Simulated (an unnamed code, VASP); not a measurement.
# Ga2SbP in VASP and in the unnamed code

```
P Sb Ga
1.0
     2.05021    1.18369    6.66423
    -2.05021    1.18369    6.66423
     0.00000   -2.36738    6.66423
P Sb Ga
1 1 2
Direct
  0.00010 0.00010 0.00010
  0.50030 0.50030 0.50030
  0.63214 0.63214 0.63214
  0.11746 0.11746 0.11746
```

Change from the starting cell: uniaxial_z strain -0.7%.

Alike in both runs: task single point; functional PBE; k mesh 8 × 8 × 8; occupations fermi-dirac, width 0.02 eV; no spin polarisation.

```csv
,VASP,unnamed code
version,VASP 6.6.1,unnamed code
potentials or method,"VASP PAW PBE potentials, release 64 (P, Sb, Ga_d)","plane waves, PAW"
plane-wave cutoff (eV),520,420
valence electrons in the cell,36,46
```

```tsv
	VASP	unnamed code	unnamed code less VASP
pressure (GPa)	2.7	2.7	-0.06
largest component of the traceless stress (GPa)	0.62	0.63	+0.014
rms of the force components (eV/Å)	0.044	0.041	-0.0032
```

Atom by atom the forces differ by 0.006 eV/Å (rms over components). The two sets of potentials don't hold the same shells in valence.

The runs have no spin-orbit coupling, so splittings on Sb are missing.
